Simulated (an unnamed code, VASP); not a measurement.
## Two plane-wave programs on LuTeCl

```xyz
3
Lattice="3.9493 0.0000 0.0000 -1.9747 3.4202 0.0000 0.0000 0.0000 32.0000" Properties=species:S:1:pos:R:3 pbc="T T T"
Lu    0.0000    0.0000   15.9662
Te    0.0000    2.2801   17.7774
Cl    0.0000    2.2801   14.2565
```

The cell was built by a generator and needn't be a form met in nature.

Alike in both runs: functional PBE; dispersion D3(BJ); k mesh 9 × 9 × 1; occupations gaussian, width 0.02 eV; no spin polarisation.

The unnamed code relaxed the structure, and its values are those at the end. VASP's run is a single point on that final structure, the one shown.

|  | VASP | unnamed code |
| --- | --- | --- |
| version | VASP 6.6.1 | unnamed code |
| potentials or method | VASP PAW PBE potentials, release 64 (Lu, Te, Cl) | scalar-relativistic, plane waves, PAW |
| plane-wave cutoff (eV) | 520 | 420 |
| valence electrons in the cell | 38 | 48 |

|  | VASP | unnamed code | unnamed code less VASP |
| --- | --- | --- | --- |
| gap on the k mesh at the Fermi level (eV) | 1.04 | 1.04 | 0.000 |
| least direct gap on the mesh (eV) | 1.53 | 1.53 | +0.002 |
| rms of the force components (eV/Å) | 0.016 | 0.001 | -0.0155 |

The functional is the same, so the differences come from potentials, cutoffs and numerics. The two sets of potentials don't hold the same shells in valence.

Caveats: spin-orbit coupling is left out, which moves the levels of the heavy elements.

Run times:

- unnamed code: 40 s of wall time on 2 threads of an Arm Neoverse V1, started by `dft run input.yaml --threads 2 --pin off --max-ram 4096MiB --backend cpu --events-out ev --progress --plain --runs-dir out`.

Each time is that of a single run on a shared host, so it is rough. The unnamed code's time covers its whole relaxation, of 4 steps. The unnamed code was a development build. These times show the scale of the cost.
